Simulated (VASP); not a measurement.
Here is the system:

```
CELL_PARAMETERS angstrom
     14.30101     0.00000     0.00000
     -7.15050    12.38504     0.00000
      0.00000     0.00000    12.76360
ATOMIC_POSITIONS crystal
  Pt 0.00000 0.00000 0.00000
  Pt 0.00000 0.00000 0.50000
  Pt 0.00000 0.25000 0.00000
  Pt 0.00000 0.25000 0.50000
  Pt 0.00000 0.50000 0.00000
  Pt 0.00000 0.50000 0.50000
  Pt 0.00000 0.75000 0.00000
  Pt 0.00000 0.75000 0.50000
  Pt 0.25000 0.00000 0.00000
  Pt 0.25000 0.00000 0.50000
  Pt 0.25000 0.25000 0.00000
  Pt 0.25000 0.25000 0.50000
  Pt 0.25000 0.50000 0.00000
  Pt 0.25000 0.50000 0.50000
  Pt 0.25000 0.75000 0.00000
  Pt 0.25000 0.75000 0.50000
  Pt 0.50000 0.00000 0.00000
  Pt 0.50000 0.00000 0.50000
  Pt 0.50000 0.25000 0.00000
  Pt 0.50000 0.25000 0.50000
  Pt 0.50000 0.50000 0.00000
  Pt 0.50000 0.75000 0.00000
  Pt 0.50000 0.75000 0.50000
  Pt 0.75000 0.00000 0.00000
  Pt 0.75000 0.00000 0.50000
  Pt 0.75000 0.25000 0.00000
  Pt 0.75000 0.25000 0.50000
  Pt 0.75000 0.50000 0.00000
  Pt 0.75000 0.50000 0.50000
  Pt 0.75000 0.75000 0.00000
  Pt 0.75000 0.75000 0.50000
  S  0.16667 0.08333 0.38983
  S  0.08333 0.16667 0.11017
  S  0.16667 0.08333 0.88983
  S  0.08333 0.16667 0.61017
  S  0.16667 0.33333 0.38983
  S  0.08333 0.41667 0.11017
  S  0.16667 0.33333 0.88983
  S  0.08333 0.41667 0.61017
  S  0.16667 0.58333 0.38983
  S  0.08333 0.66667 0.11017
  S  0.16667 0.58333 0.88983
  S  0.08333 0.66667 0.61017
  S  0.16667 0.83333 0.38983
  S  0.08333 0.91667 0.11017
  S  0.16667 0.83333 0.88983
  S  0.08333 0.91667 0.61017
  S  0.41667 0.08333 0.38983
  S  0.33333 0.16667 0.11017
  S  0.41667 0.08333 0.88983
  S  0.33333 0.16667 0.61017
  S  0.42063 0.33602 0.39411
  S  0.33333 0.41667 0.11017
  S  0.41667 0.33333 0.88983
  S  0.33110 0.41583 0.60687
  S  0.41778 0.58289 0.38896
  S  0.33333 0.66667 0.11017
  S  0.41667 0.58333 0.88983
  S  0.33333 0.66667 0.61017
  S  0.41667 0.83333 0.38983
  S  0.33333 0.91667 0.11017
  S  0.41667 0.83333 0.88983
  S  0.33333 0.91667 0.61017
  S  0.66667 0.08333 0.38983
  S  0.58333 0.16667 0.11017
  S  0.66667 0.08333 0.88983
  S  0.58333 0.16667 0.61017
  S  0.66667 0.33333 0.38983
  S  0.58333 0.41667 0.11017
  S  0.66667 0.33333 0.88983
  S  0.57996 0.41370 0.61087
  S  0.66661 0.58183 0.38622
  S  0.58333 0.66667 0.11017
  S  0.50300 0.49951 0.50256
  S  0.66667 0.58333 0.88983
  S  0.58384 0.66827 0.61326
  S  0.66667 0.83333 0.38983
  S  0.58333 0.91667 0.11017
  S  0.66667 0.83333 0.88983
  S  0.58333 0.91667 0.61017
  S  0.91667 0.08333 0.38983
  S  0.83333 0.16667 0.11017
  S  0.91667 0.08333 0.88983
  S  0.83333 0.16667 0.61017
  S  0.91667 0.33333 0.38983
  S  0.83333 0.41667 0.11017
  S  0.91667 0.33333 0.88983
  S  0.83333 0.41667 0.61017
  S  0.91667 0.58333 0.38983
  S  0.83333 0.66667 0.11017
  S  0.91667 0.58333 0.88983
  S  0.83333 0.66667 0.61017
  S  0.91667 0.83333 0.38983
  S  0.83333 0.91667 0.11017
  S  0.91667 0.83333 0.88983
  S  0.83333 0.91667 0.61017
```

Computed with PBE GGA, VASP's PBE PAW potentials (set 64) (plane waves; VASP 6.6.1). Run with PREC = Normal, LREAL = Auto, ISYM = 0, EDIFF = 1E-5, 400 eV cut-off, 1×1×1 Γ-centred mesh, Gaussian smearing of 0.050 eV, potentials Pt S.

The supercell is sampled at Γ alone, which is coarse: total energies, pressure and levels can be off, energies of defects by several tenths of an eV.

Task: The ions are relaxed. Predict the relaxed structure.

Result: 
```
CELL_PARAMETERS angstrom
     14.30101     0.00000     0.00000
     -7.15050    12.38504     0.00000
      0.00000     0.00000    12.76360
ATOMIC_POSITIONS crystal
  Pt 0.99999 0.00001 0.00000
  Pt 0.00007 0.99997 0.49979
  Pt 0.00001 0.25001 0.00004
  Pt 0.00045 0.25015 0.49982
  Pt 0.00000 0.50001 0.00000
  Pt 0.00004 0.49998 0.49994
  Pt 0.99999 0.75000 0.99996
  Pt 0.99961 0.74971 0.49999
  Pt 0.25000 0.00002 0.99997
  Pt 0.25019 0.00027 0.50004
  Pt 0.25001 0.25002 0.00002
  Pt 0.25119 0.25114 0.49998
  Pt 0.25001 0.50001 0.00002
  Pt 0.25118 0.49997 0.49981
  Pt 0.25000 0.75000 0.99997
  Pt 0.25017 0.74975 0.49997
  Pt 0.49999 0.00000 0.00000
  Pt 0.50002 0.99986 0.49995
  Pt 0.50000 0.25002 0.00001
  Pt 0.50012 0.25107 0.50038
  Pt 0.49999 0.50001 0.00000
  Pt 0.50000 0.75000 0.00002
  Pt 0.50014 0.74892 0.50013
  Pt 0.74999 0.00000 0.00004
  Pt 0.74990 0.99957 0.50003
  Pt 0.74999 0.25001 0.00004
  Pt 0.74986 0.25000 0.50009
  Pt 0.74998 0.50000 0.00001
  Pt 0.74891 0.49981 0.50032
  Pt 0.74998 0.75000 0.00001
  Pt 0.74902 0.74895 0.50011
  S  0.16780 0.08475 0.40388
  S  0.08333 0.16669 0.09627
  S  0.16667 0.08334 0.90372
  S  0.08481 0.16751 0.59575
  S  0.16729 0.33356 0.40336
  S  0.08333 0.41666 0.09627
  S  0.16662 0.33332 0.90371
  S  0.08493 0.41722 0.59571
  S  0.16761 0.58291 0.40379
  S  0.08334 0.66669 0.09625
  S  0.16667 0.58335 0.90372
  S  0.08336 0.66671 0.59601
  S  0.16661 0.83322 0.40377
  S  0.08333 0.91666 0.09625
  S  0.16667 0.83334 0.90363
  S  0.08328 0.91656 0.59590
  S  0.41717 0.08479 0.40414
  S  0.33331 0.16664 0.09627
  S  0.41665 0.08334 0.90372
  S  0.33349 0.16707 0.59657
  S  0.41536 0.33034 0.39977
  S  0.33331 0.41666 0.09625
  S  0.41666 0.33333 0.90372
  S  0.32945 0.41477 0.60086
  S  0.41546 0.58489 0.39969
  S  0.33331 0.66669 0.09627
  S  0.41666 0.58334 0.90373
  S  0.33354 0.66629 0.59642
  S  0.41711 0.83219 0.40392
  S  0.33332 0.91666 0.09625
  S  0.41665 0.83333 0.90372
  S  0.33334 0.91654 0.59597
  S  0.66675 0.08322 0.40398
  S  0.58334 0.16669 0.09627
  S  0.66668 0.08335 0.90375
  S  0.58287 0.16732 0.59609
  S  0.66642 0.33343 0.40382
  S  0.58334 0.41666 0.09625
  S  0.66669 0.33332 0.90372
  S  0.58541 0.41466 0.60136
  S  0.66980 0.58482 0.39997
  S  0.58334 0.66669 0.09625
  S  0.50011 0.50019 0.50064
  S  0.66668 0.58334 0.90373
  S  0.58544 0.67069 0.60107
  S  0.66648 0.83282 0.40358
  S  0.58334 0.91667 0.09627
  S  0.66669 0.83339 0.90372
  S  0.58291 0.91524 0.59604
  S  0.91662 0.08329 0.40392
  S  0.83333 0.16668 0.09637
  S  0.91665 0.08335 0.90375
  S  0.83351 0.16658 0.59625
  S  0.91664 0.33330 0.40401
  S  0.83331 0.41666 0.09627
  S  0.91666 0.33333 0.90375
  S  0.83253 0.41694 0.59609
  S  0.91521 0.58280 0.40395
  S  0.83337 0.66670 0.09627
  S  0.91666 0.58335 0.90372
  S  0.83292 0.66640 0.59658
  S  0.91532 0.83224 0.40381
  S  0.83331 0.91667 0.09627
  S  0.91666 0.83333 0.90372
  S  0.83267 0.91537 0.59593
```

Task: How much energy does the relaxation gain?

Result: The energy (σ→0) changes by -115.4 meV/atom, in 12 ionic steps at fixed cell. Most of this comes from the host, not the defect: the starting heights of the S atoms don't fit this cell, and even those far from the defect move towards their Pt planes.

```json
[
 {"step": "1", "E(σ→0) (eV)": "-478.3417", "max force (eV/Å)": "1.970", "pressure (GPa)": "-9.08", "volume (Å³)": "2260.67"},
 {"step": "2", "E(σ→0) (eV)": "-486.6200", "max force (eV/Å)": "1.069", "pressure (GPa)": "-4.98", "volume (Å³)": "2260.67"},
 {"step": "3", "E(σ→0) (eV)": "-489.3997", "max force (eV/Å)": "0.314", "pressure (GPa)": "-0.33", "volume (Å³)": "2260.67"},
 {"step": "4", "E(σ→0) (eV)": "-489.3958", "max force (eV/Å)": "0.298", "pressure (GPa)": "-0.54", "volume (Å³)": "2260.67"},
 {"step": "5", "E(σ→0) (eV)": "-489.4104", "max force (eV/Å)": "0.157", "pressure (GPa)": "-0.52", "volume (Å³)": "2260.67"},
 {"step": "6", "E(σ→0) (eV)": "-489.4104", "max force (eV/Å)": "0.133", "pressure (GPa)": "-0.52", "volume (Å³)": "2260.67"},
 {"step": "7", "E(σ→0) (eV)": "-489.4186", "max force (eV/Å)": "0.082", "pressure (GPa)": "-0.40", "volume (Å³)": "2260.67"},
 {"step": "8", "E(σ→0) (eV)": "-489.4199", "max force (eV/Å)": "0.062", "pressure (GPa)": "-0.30", "volume (Å³)": "2260.67"},
 {"step": "9", "E(σ→0) (eV)": "-489.4200", "max force (eV/Å)": "0.060", "pressure (GPa)": "-0.32", "volume (Å³)": "2260.67"},
 {"step": "10", "E(σ→0) (eV)": "-489.4211", "max force (eV/Å)": "0.047", "pressure (GPa)": "-0.32", "volume (Å³)": "2260.67"},
 {"step": "11", "E(σ→0) (eV)": "-489.4214", "max force (eV/Å)": "0.041", "pressure (GPa)": "-0.33", "volume (Å³)": "2260.67"},
 {"step": "12", "E(σ→0) (eV)": "-489.4219", "max force (eV/Å)": "0.020", "pressure (GPa)": "-0.36", "volume (Å³)": "2260.67"}
]
```

The cell is a supercell with a defect, built from a database entry that may be metastable or hypothetical: S_Pt. The host is layered PtS₂, and PBE without a dispersion correction leaves its layers too far apart. The run is not spin-polarised, so no state with unpaired spins was tried.
